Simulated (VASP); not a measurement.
A run of VASP 6.6.1:

Contents of INCAR:

```
SYSTEM = LiBeZnBTeO3
PREC     = Accurate       ! precision mode
ENCUT    = 520            ! plane-wave cutoff, eV
EDIFF    = 1E-7           ! SCF threshold, eV
ISMEAR   = -1             ! smearing method
SIGMA    = 0.05           ! smearing width, eV
LREAL    = Auto         
LASPH    = .True.         ! aspherical terms in the spheres
NELM     = 100            ! most SCF steps
ALGO     = Fast           ! electronic algorithm
ISIF     = 2              ! what is computed and relaxed
LWAVE    = .False.        ! write WAVECAR
LCHARG   = .False.        ! write CHGCAR
GGA      = PE             ! functional
NBANDS   = 58             ! bands
```

The input KPOINTS:

```
regular mesh
0
Gamma
  2 3 2
  0 0 0
```

The input POSCAR:

```
LiBeZnBTeO3
1.0
    7.6818230000      0.1464780000      0.0484040000
    0.0029520000      4.3992970000     -0.0216830000
    0.0488430000     -0.0340460000      7.3460460000
Li Be B O Zn Te
2 2 2 6 2 2
Direct
    0.9470007281      0.1525148906      0.2788895356
    0.5376221020      0.6169463378      0.3697345738
    0.2350687684      0.0586390526      0.2494569462
    0.5669257289      1.0467833814      0.1805538559
    0.0894188075      0.6510227914      0.1999207328
    0.7182113168      0.4920636575      0.0612209773
    0.0911525313      0.9439529058      0.1829297807
    0.7265518128      0.1956148623      0.1509350068
    0.2100336751      0.4601753837      0.1112758500
    0.6025316470      0.7020896518      0.1335701503
    0.4218060079      0.1273669661      0.2902958408
    0.0351064156      0.4890626159      0.3733189329
    0.3187544825      0.1640916773      0.5421060538
    0.8362811301      0.1585008738      0.8808731150
    0.7115368708      0.1746217033      0.5712633833
    0.2244175778      0.1509293119      0.8649211960
```

Potentials or basis: VASP PAW PBE potentials, release 64 (Li_sv, Be, B, O, Zn, Te).

Command:

```sh
$ cat potpaw_PBE.64/Li_sv/POTCAR potpaw_PBE.64/Be/POTCAR potpaw_PBE.64/B/POTCAR potpaw_PBE.64/O/POTCAR potpaw_PBE.64/Zn/POTCAR potpaw_PBE.64/Te/POTCAR > POTCAR
$ mpirun -np 1 vasp_std > vasp.out
```

Hardware: 1 thread of Intel(R) Xeon(R) 6975P-C (Granite Rapids), on a shared host.

Estimate the wall time of this run.

Run time: 5.7 min on 1 thread of Intel(R) Xeon(R) 6975P-C (Granite Rapids), with other jobs on the host, peak memory 0.42 GiB. Counts: scf iterations 57, k points 8.
